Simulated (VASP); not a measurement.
Output of a VASP run:

File OSZICAR:
```
       N       E                     dE             d eps       ncg     rms          rms(c)
DAV:   1     0.205521913926E+03    0.20552E+03   -0.14974E+04  1260   0.217E+03
DAV:   2     0.119964522999E+02   -0.19353E+03   -0.19148E+03  1264   0.440E+02
DAV:   3    -0.708475770500E+01   -0.19081E+02   -0.18974E+02  1412   0.145E+02
DAV:   4    -0.770867739796E+01   -0.62392E+00   -0.62238E+00  1442   0.287E+01
DAV:   5    -0.773198626582E+01   -0.23309E-01   -0.23308E-01  1742   0.514E+00    0.290E+00
DAV:   6    -0.770087894221E+01    0.31107E-01   -0.26423E-02  1530   0.234E+00    0.170E+00
DAV:   7    -0.768592674463E+01    0.14952E-01   -0.43564E-02  1356   0.243E+00    0.164E-01
DAV:   8    -0.768755066945E+01   -0.16239E-02   -0.50254E-03  1360   0.926E-01    0.579E-02
DAV:   9    -0.768800394972E+01   -0.45328E-03   -0.68083E-04  1564   0.166E-01    0.161E-02
DAV:  10    -0.768801562570E+01   -0.11676E-04   -0.32171E-05  1492   0.563E-02    0.572E-03
DAV:  11    -0.768802051262E+01   -0.48869E-05   -0.87075E-06  1036   0.174E-02    0.169E-03
DAV:  12    -0.768802070836E+01   -0.19574E-06   -0.19682E-07   820   0.582E-03
   1 F= -.76880207E+01 E0= -.76878706E+01  d E =-.768802E+01
```

### OUTCAR
```
------------------------ aborting loop because EDIFF is reached ----------------------------------------
  FORCE on cell =-STRESS in cart. coord.  units (eV):
  Direction    XX          YY          ZZ          XY          YZ          ZX
  --------------------------------------------------------------------------------------
  Total       -0.0068575     -0.0068575     -0.0068575      0.0000000      0.0000000      0.0000000
  in kB       -0.1491868     -0.1491868     -0.1491868      0.0000000      0.0000000      0.0000000
  external PRESSURE =      -0.1491868 kB  Pullay stress =       0.0000000 kB
  volume of cell :       73.65
      direct lattice vectors                 reciprocal lattice vectors
     0.000000000  3.326885495  3.326885495    -0.150290715  0.150290715  0.150290715
     3.326885495  0.000000000  3.326885495     0.150290715 -0.150290715  0.150290715
     3.326885495  3.326885495  0.000000000     0.150290715  0.150290715 -0.150290715
 POSITION                                       TOTAL-FORCE (eV/Angst)
 -----------------------------------------------------------------------------------
      0.00000      0.00000      0.00000         0.000000      0.000000      0.000000
      1.66344      1.66344      1.66344        -0.000000     -0.000000     -0.000000
 -----------------------------------------------------------------------------------
    total drift:                                0.000000      0.000000      0.000000
  FREE ENERGIE OF THE ION-ELECTRON SYSTEM (eV)
  ---------------------------------------------------
  free  energy   TOTEN  =        -7.6880207084 eV

  energy  without entropy=       -7.6875705103  energy(sigma->0) =       -7.68787064

 reached required accuracy - stopping structural energy minimisation
```
(Selected blocks of OUTCAR.)

### POSCAR
```
Sn
1
    0.0000000000     3.3268854946     3.3268854946
    3.3268854946     0.0000000000     3.3268854946
    3.3268854946     3.3268854946     0.0000000000
Sn
2
Direct
  0.0000000000   0.0000000000   0.0000000000
  0.2500000000   0.2500000000   0.2500000000
```

### Question
Reconstruct the remaining input files.

### Answer
One answer among several that fit: the input of the run itself, PBE GGA, plane waves, VASP's PBE PAW potentials (set 64).

### KPOINTS
```
Regular mesh
0
Gamma
  9 9 9
0 0 0
```

### INCAR
```
LMAXMIX=4
ENCUT=520
EDIFF=1E-6   ! SCF stop (eV)
NSW=60   ! most ionic steps
PREC=Accurate
LWAVE=.FALSE.
NELM=100   ! most electronic steps
LREAL=.FALSE.
SYSTEM=Sn
ISIF=3   ! ions, shape and volume
ALGO=Normal   ! blocked Davidson
GGA=PE
SIGMA=0.1   ! width (eV)
IBRION=2
LASPH=.TRUE.   ! aspherical one-centre terms
LCHARG=.FALSE.
ISMEAR=1   ! Methfessel-Paxton
EDIFFG=-0.01
```

POTCAR, in this order: Sn_d (PBE.64 set). Program: vasp_std.

The compound is Sn in the diamond structure, grey tin, stable below 13 °C. It was relaxed first, which changed the volume by +8 %. The start is the result of an earlier pass.
